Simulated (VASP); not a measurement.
# BeAu (F-43m) in VASP: further runs

The runs below take BeAu through single point, relaxation of cell and atoms, with PBE.

Everything below comes from runs of VASP 6.6.1. Logs are shortened: lines on timing, memory, paths and dates and some standing lists are left out, and cuts for length are marked.

### Step 1. The cell of the first run

The structure is cubic, space group F-43m (No. 216). The conventional cell has a = 5.209 Å, b = 5.209 Å, c = 5.209 Å, α = 90.00°, β = 90.00°, γ = 90.00°. Be (site symmetry -43m) is surrounded by 4 Au at 2.26 Å. Around Au (site symmetry -43m) lie 4 Be at 2.26 Å.

The cell was built by a generator and needn't be a form met in nature.

### Step 2. Single point, PBE (species swapped into the InP type (F-43m, No. 216))

INCAR

```
SYSTEM = BeAu
PREC = Accurate ; ENCUT = 520
EDIFF = 1E-7 ; ISMEAR = 0
SIGMA = 0.1 ; LREAL = .FALSE.
LASPH = .TRUE. ; NELM = 100
ALGO = Normal ; ISIF = 2
LWAVE = .FALSE. ; LCHARG = .FALSE.
GGA = PE ; NBANDS = 14
```

KPOINTS

```
regular mesh
0
G
  18 18 18
  0 0 0
```

POSCAR

```
BeAu
1.0
    0.0000000000      2.6043941552      2.6043941552
    2.6043941552      0.0000000000      2.6043941552
    2.6043941552      2.6043941552      0.0000000000
Be Au
1 1
Direct
    0.0000000000      0.0000000000      0.0000000000
    0.7500000000      0.7500000000      0.7500000000
```

Potentials or basis: VASP PAW PBE potentials, release 64 (Be, Au).

Launch:

```console
> cat potpaw_PBE.64/Be/POTCAR potpaw_PBE.64/Au/POTCAR > POTCAR
> mpirun -np 1 vasp_std > vasp.out
```

OUTCAR:

```text
SYSTEM = BeAu
   PREC = Accurate
   ENCUT = 520
   EDIFF = 1E-7
   ISMEAR = 0
   LREAL = .FALSE.
   LASPH = .TRUE.
   NELM = 100
   ISIF = 2
   GGA = PE

 ion  position               nearest neighbor table
   1  0.000  0.000  0.000-   2 2.26   2 2.26   2 2.26   2 2.26
   2  0.750  0.750  0.750-   1 2.26   1 2.26   1 2.26   1 2.26

  LATTYP: Found a face centered cubic cell.
 ALAT       =     5.2087883104

  Lattice vectors:

 A1 = (   0.0000000000,   2.6043941552,   2.6043941552)
 A2 = (   2.6043941552,   0.0000000000,   2.6043941552)
 A3 = (   2.6043941552,   2.6043941552,   0.0000000000)

Analysis of symmetry for initial positions (statically):
=====================================================================
 Subroutine PRICEL returns:
 Original cell was already a primitive cell.

 Routine SETGRP: Setting up the symmetry group for a
 face centered cubic supercell.

 Subroutine GETGRP returns: Found 24 space group operations
 (whereof 24 operations were pure point group operations)
 out of a pool of 48 trial point group operations.

The static configuration has the point symmetry T_d .

Analysis of symmetry for dynamics (positions and initial velocities):
=====================================================================
 Subroutine PRICEL returns:
 Original cell was already a primitive cell.

 Routine SETGRP: Setting up the symmetry group for a
 face centered cubic supercell.

 Subroutine GETGRP returns: Found 24 space group operations
 (whereof 24 operations were pure point group operations)
 out of a pool of 48 trial point group operations.

The dynamic configuration has the point symmetry T_d .

 Subroutine INISYM returns: Found 24 space group operations
 (whereof 24 operations are pure point group operations),
 and found     1 'primitive' translations

----------------------------------------------------------------------------------------

                                     Primitive cell

  volume of cell :      35.3305

  direct lattice vectors                    reciprocal lattice vectors
     0.000000000  2.604394155  2.604394155    -0.191983229  0.191983229  0.191983229
     2.604394155  0.000000000  2.604394155     0.191983229 -0.191983229  0.191983229
     2.604394155  2.604394155  0.000000000     0.191983229  0.191983229 -0.191983229

  length of vectors
     3.683169536  3.683169536  3.683169536     0.332524707  0.332524707  0.332524707

  position of ions in fractional coordinates (direct lattice)
     0.000000000  0.000000000  0.000000000
     0.750000000  0.750000000  0.750000000

  ion indices of the primitive-cell ions
   primitive index   ion index
                 1           1
                 2           2

----------------------------------------------------------------------------------------

 KPOINTS: regular mesh

Automatic generation of k-mesh.
 Grid dimensions read from file:
 generate k-points for:   18   18   18

 Generating k-lattice:

  Cartesian coordinates                     Fractional coordinates (reciprocal lattice)
    -0.010665735  0.010665735  0.010665735     0.055555556  0.000000000  0.000000000
     0.010665735 -0.010665735  0.010665735     0.000000000  0.055555556  0.000000000
     0.010665735  0.010665735 -0.010665735     0.000000000  0.000000000  0.055555556

  Length of vectors
     0.018473595  0.018473595  0.018473595

  Shift w.r.t. Gamma in fractional coordinates (k-lattice)
     0.000000000  0.000000000  0.000000000

 Subroutine IBZKPT returns following result:
 ===========================================

 Found    195 irreducible k-points:

 Following reciprocal coordinates:
            Coordinates               Weight
  0.000000  0.000000  0.000000      1.000000
  0.055556  0.000000  0.000000      8.000000
  0.111111  0.000000  0.000000      8.000000
  0.166667  0.000000  0.000000      8.000000
  0.222222  0.000000  0.000000      8.000000
  0.277778  0.000000  0.000000      8.000000
[... 16 lines left out ...]
 -0.277778  0.055556  0.000000     24.000000
 -0.222222  0.055556  0.000000     24.000000
 [... further k-points ...]
   k-points           NKPTS =    195   k-points in BZ     NKDIM =    195   number of bands    NBANDS=     14
   number of dos      NEDOS =    301   number of ions     NIONS =      2
   total plane-waves  NPLWV =  21952
   dimension x,y,z NGX =    28 NGY =   28 NGZ =   28
   dimension x,y,z NGXF=    56 NGYF=   56 NGZF=   56
   ions per type =               1   1
   NGX,Y,Z   is equivalent  to a cutoff of  12.64, 12.64, 12.64 a.u.
   NGXF,Y,Z  is equivalent  to a cutoff of  25.28, 25.28, 25.28 a.u.
 SYSTEM =  BeAu
   PREC   = accura    normal or accurate (medium, high low for compatibility)
   ISTART =      0    job   : 0-new  1-cont  2-samecut
   ICHARG =      2    charge: 1-file 2-atom 10-const
   ISPIN  =      1    spin polarized calculation?
   LNONCOLLINEAR =      F non collinear calculations
   LSORBIT =      F    spin-orbit coupling
   LASPH  =      T    aspherical Exc in radial PAW
   ENCUT  =  520.0 eV  38.22 Ry    6.18 a.u.   6.85  6.85  6.85*2*pi/ulx,y,z
   NELM   =    100;   NELMIN=  2; NELMDL= -5     # of ELM steps
   EDIFF  = 0.1E-06   stopping-criterion for ELM
   LREAL  =      F    real-space projection
   EDIFFG = 0.1E-05   stopping-criterion for IOM
   NSW    =      0    number of steps for IOM
   IBRION =     -1    ionic relax: 0-MD 1-quasi-New 2-CG
   NFREE  =      0    steps in history (QN), initial steepest desc. (CG)
   ISIF   =      2    stress and relaxation
   ISYM   =      2    0-nonsym 1-usesym 2-fastsym
   POTIM  = 0.5000    time-step for ionic-motion
   TEBEG  =    0.0;   TEEND  =   0.0 temperature during run
   PSTRESS=    0.0 pullay stress
   NELECT =      13.0000    total number of electrons
   NUPDOWN=      -1.0000    fix difference up-down
   EMIN   =  10.00;   EMAX   =-10.00  energy-range for DOS
   EFERMI =   0.00;   METHOD = LEGACY
   ISMEAR =     0;   SIGMA  =   0.10  broadening in eV -4-tet -1-fermi 0-gaus
   EFERMI_NEDOS =   21; number of points for ismear=-14 and -15
   IALGO  =     38    algorithm
   IMIX   =      4    mixing-type and parameters
     AMIX     =   0.40;   BMIX     =  1.00
     AMIX_MAG =   1.60;   BMIX_MAG =  1.00
  volume/ion in A,a.u.               =      17.67       119.21
  Fermi-wavevector in a.u.,A,eV,Ry     =   1.173111  2.216859 18.724205  1.376190
  Thomas-Fermi vector in A             =   2.309530
   LORBIT       =      0    0 simple, 1 ext, 2 COOP (PROOUT), +10 PAW based schemes
   GGA     = PE    functional components
   LHFCALC =     F    Hartree Fock is set to
   AEXX    =    0.0000 exact exchange contribution
   IVDW    =     0    specifies the selected vdW correction
   LEPSILON=     F    determine dielectric tensor
   LRPA    =     F    only Hartree local field effects (RPA)
 non-spin polarized calculation
 Gauss-broadening in eV      SIGMA  =   0.10
  energy-cutoff  :      520.00
  volume of cell :       35.33
 maximum number of plane-waves:       966
   NGX = 13   NGY = 13   NGZ = 13

 number of electron      13.0000000 magnetization

 Free energy of the ion-electron system (eV)
  ---------------------------------------------------
  ext. energy  EPLUGINS =         0.00000000
  ---------------------------------------------------
  free energy    TOTEN  =        -6.39977105 eV

  energy without entropy =       -6.39680165  energy(sigma->0) =       -6.39828635

 E-fermi :   4.9727     XC(G=0): -10.1312

 val. band max:        4.9717775532   @ k =   0.4444   0.1667   0.0556
 cond. band min:       5.0173700120   @ k =   0.5000   0.3889   0.0556
 fundamental gap:      0.0455924588
 Fermi energy:         4.9727361526

 k-point     1 :       0.0000    0.0000    0.0000
  band No.  band energies     occupation
      1      -3.2176      2.00000
      2      -0.5131      2.00000
      3      -0.5131      2.00000
      4      -0.5131      2.00000
      5       0.5945      2.00000
      6       0.5945      2.00000
      7      12.7974      0.00000
      8      12.7974      0.00000
      9      12.7974      0.00000
     10      14.8343      0.00000
     11      14.8343      0.00000
     12      14.8343      0.00000
     13      15.0913      0.00000
     14      18.8401      0.00000

 k-point     2 :       0.0556    0.0000    0.0000
  band No.  band energies     occupation
      1      -3.1656      2.00000
      2      -0.5147      2.00000
      3      -0.4986      2.00000
      4      -0.4986      2.00000
      5       0.5906      2.00000
      6       0.5906      2.00000
      7      12.2947      0.00000
      8      12.6523      0.00000
      9      12.6523      0.00000
     10      14.8796      0.00000
     11      14.9812      0.00000
     12      14.9812      0.00000
     13      15.1367      0.00000
     14      19.1852      0.00000

 k-point     3 :       0.1111    0.0000    0.0000
  band No.  band energies     occupation
      1      -3.0122      2.00000
      2      -0.5159      2.00000
      3      -0.4581      2.00000
      4      -0.4581      2.00000
      5       0.5819      2.00000
      6       0.5819      2.00000
      7      11.1537      0.00000
      8      12.3036      0.00000
      9      12.3036      0.00000
     10      14.8843      0.00000
     11      15.2954      0.00000
     12      15.3245      0.00000
     13      15.3245      0.00000
     14      19.6889      0.00000
[... 324 lines left out ...]
 k-point    23 :      -0.2778    0.0556    0.0000
  band No.  band energies     occupation
      1      -1.9552      2.00000
      2      -0.3349      2.00000
      3      -0.2729      2.00000
      4      -0.2160      2.00000
      5       0.5801      2.00000
      6       0.7207      2.00000
      7       6.5344      0.00000
      8      10.2790      0.00000
      9      11.0772      0.00000
     10      14.4819      0.00000
     11      16.0969      0.00000
     12      16.2454      0.00000
     13      16.7730      0.00000
     14      19.9479      0.00000

 k-point    24 :      -0.2222    0.0556    0.0000
  band No.  band energies     occupation
      1      -2.2918      2.00000
      2      -0.4564      2.00000
      3      -0.3158      2.00000
      4      -0.2910      2.00000
      5       0.5383      2.00000
      6       0.6610      2.00000
      7       7.8983      0.00000
      8      10.6427      0.00000
      9      11.5591      0.00000
     10      14.6493      0.00000
     11      15.9356      0.00000
     12      16.0256      0.00000
     13      16.3561      0.00000
     14      19.8035      0.00000

 [... further k-points ...]

------------------------ aborting loop because EDIFF is reached ----------------------------------------

  FORCE on cell =-STRESS in cart. coord.  units (eV):
  Direction    XX          YY          ZZ          XY          YZ          ZX
  --------------------------------------------------------------------------------------
  -------------------------------------------------------------------------------------
  Total       -0.0106644     -0.0106644     -0.0106644      0.0000000      0.0000000     -0.0000000
  in kB       -0.4836099     -0.4836099     -0.4836099      0.0000000      0.0000000     -0.0000000
  external PRESSURE =      -0.4836099 kB  Pullay stress =       0.0000000 kB

 VOLUME and BASIS-vectors are now :
 -----------------------------------------------------------------------------
  energy-cutoff  :      520.00
  volume of cell :       35.33
      direct lattice vectors                 reciprocal lattice vectors
     0.000000000  2.604394155  2.604394155    -0.191983229  0.191983229  0.191983229
     2.604394155  0.000000000  2.604394155     0.191983229 -0.191983229  0.191983229
     2.604394155  2.604394155  0.000000000     0.191983229  0.191983229 -0.191983229

 POSITION                                       TOTAL-FORCE (eV/Angst)
 -----------------------------------------------------------------------------------
      0.00000      0.00000      0.00000        -0.000000     -0.000000     -0.000000
      3.90659      3.90659      3.90659         0.000000      0.000000      0.000000
 -----------------------------------------------------------------------------------
    total drift:                               -0.000000     -0.000000     -0.000000

  FREE ENERGIE OF THE ION-ELECTRON SYSTEM (eV)
  ---------------------------------------------------
  free  energy   TOTEN  =        -6.3997710476 eV

  energy  without entropy=       -6.3968016519  energy(sigma->0) =       -6.39828635
```

It took 45 s on 1 thread of AMD EPYC 9R45 (Zen 5), shared host; peak memory 0.2 GiB.

What came out:

```
Free energy            : -6.3998 eV
Pressure               : 0.0 GPa
Band gap on the k mesh : none (metal or under the smearing width)
```

Levels at points of the mesh, in eV from the Fermi level:
```csv
k point,band 3,band 4,band 5,band 6,band 7,band 8,band 9,band 10
"(0.00, 0.00, 0.00)",-5.49,-5.49,-4.38,-4.38,7.82,7.82,7.82,9.86
"(0.50, 0.00, 0.00)",-5.24,-4.14,-4.14,-3.27,-2.36,5.02,5.02,9.19
"(0.50, 0.50, 0.00)",-4.33,-4.33,-4.01,-1.99,-1.44,1.88,1.88,7.77
```

(Part 1 of 2 ends here.)
